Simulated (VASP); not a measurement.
Calculation: PBE GGA, VASP's PBE PAW potentials (set 64) (plane waves; VASP).

Input for VASP

INCAR:
```
ALGO = Normal
EDIFF = 1E-6
ENCUT = 520
GGA = PE
ISIF = 2
ISMEAR = 1
LASPH = .True.
LCHARG = .False.
LMAXMIX = 4
LREAL = .False.
LWAVE = .False.
NELM = 100
PREC = Accurate
SIGMA = 0.1
SYSTEM = TiC
```

### KPOINTS
```
Automatic mesh
0
Gamma
13 13 13
0 0 0
```

### POSCAR
```
TiC
1
    0.0000000000     2.1992450000     2.1808930000
    2.2162630000     0.0000000000     2.1808930000
    2.2162630000     2.1992450000     0.0000000000
Ti C
1 1
Direct
  0.0000000000   0.0000000000   0.0000000000
  0.4780250000   0.5219750000   0.5219750000
```

POTCAR, in this order: Ti_sv C (PBE.64 set). Program: vasp_std.

Output of the run:

### OSZICAR
```
       N       E                     dE             d eps       ncg     rms          rms(c)
DAV:   1     0.118420512542E+03    0.11842E+03   -0.84819E+03  8232   0.157E+03
DAV:   2    -0.139479891548E+02   -0.13237E+03   -0.12627E+03  8504   0.379E+02
DAV:   3    -0.239205468916E+02   -0.99726E+01   -0.95052E+01 10952   0.981E+01
DAV:   4    -0.243705718830E+02   -0.45002E+00   -0.44936E+00 10848   0.199E+01
DAV:   5    -0.243839534231E+02   -0.13382E-01   -0.13380E-01 11172   0.314E+00    0.179E+01
DAV:   6    -0.194276866898E+02    0.49563E+01   -0.33967E+01  9820   0.700E+01    0.757E+00
DAV:   7    -0.187040699237E+02    0.72362E+00   -0.56504E+00 10288   0.296E+01    0.466E+00
DAV:   8    -0.186647842029E+02    0.39286E-01   -0.13317E-01  9144   0.455E+00    0.328E+00
DAV:   9    -0.186504931923E+02    0.14291E-01   -0.24432E-01  9196   0.639E+00    0.859E-01
DAV:  10    -0.186472115451E+02    0.32816E-02   -0.18262E-02 12068   0.179E+00    0.667E-01
DAV:  11    -0.186444829524E+02    0.27286E-02   -0.93580E-03  9096   0.151E+00    0.156E-01
DAV:  12    -0.186444490753E+02    0.33877E-04   -0.50132E-04 10988   0.247E-01    0.430E-02
DAV:  13    -0.186444359893E+02    0.13086E-04   -0.29934E-05  9292   0.526E-02    0.166E-02
DAV:  14    -0.186444337991E+02    0.21902E-05   -0.48405E-06 10168   0.299E-02    0.325E-03
DAV:  15    -0.186444338479E+02   -0.48830E-07   -0.12088E-07  4528   0.527E-03
   1 F= -.18644434E+02 E0= -.18644420E+02  d E =-.410031E-04
```

**OUTCAR**
```
------------------------ aborting loop because EDIFF is reached ----------------------------------------
  FORCE on cell =-STRESS in cart. coord.  units (eV):
  Direction    XX          YY          ZZ          XY          YZ          ZX
  --------------------------------------------------------------------------------------
  Total       -1.3391131     -1.2934946     -0.9322668      0.0000000      0.0000000      0.0000000
  in kB     -100.9179899    -97.4800967    -70.2573155      0.0000000      0.0000000      0.0000000
  external PRESSURE =     -89.5518007 kB  Pullay stress =       0.0000000 kB
  volume of cell :       21.26
      direct lattice vectors                 reciprocal lattice vectors
     0.000000000  2.199245000  2.180893000    -0.225604994  0.227350750  0.229263884
     2.216263000  0.000000000  2.180893000     0.225604994 -0.227350750  0.229263884
     2.216263000  2.199245000  0.000000000     0.225604994  0.227350750 -0.229263884
 POSITION                                       TOTAL-FORCE (eV/Angst)
 -----------------------------------------------------------------------------------
      0.00000      0.00000      0.00000         0.684804      0.000000      0.000000
      2.31367      2.19924      2.18089        -0.684804      0.000000      0.000000
 -----------------------------------------------------------------------------------
    total drift:                               -0.000058      0.000000      0.000000
  FREE ENERGIE OF THE ION-ELECTRON SYSTEM (eV)
  ---------------------------------------------------
  free  energy   TOTEN  =       -18.6444338479 eV

  energy  without entropy=      -18.6443928448  energy(sigma->0) =      -18.64442018
```
(Selected blocks of OUTCAR.)

The compound is TiC in the rock salt structure. The cell was not relaxed at this level, atoms are displaced from their ideal sites.
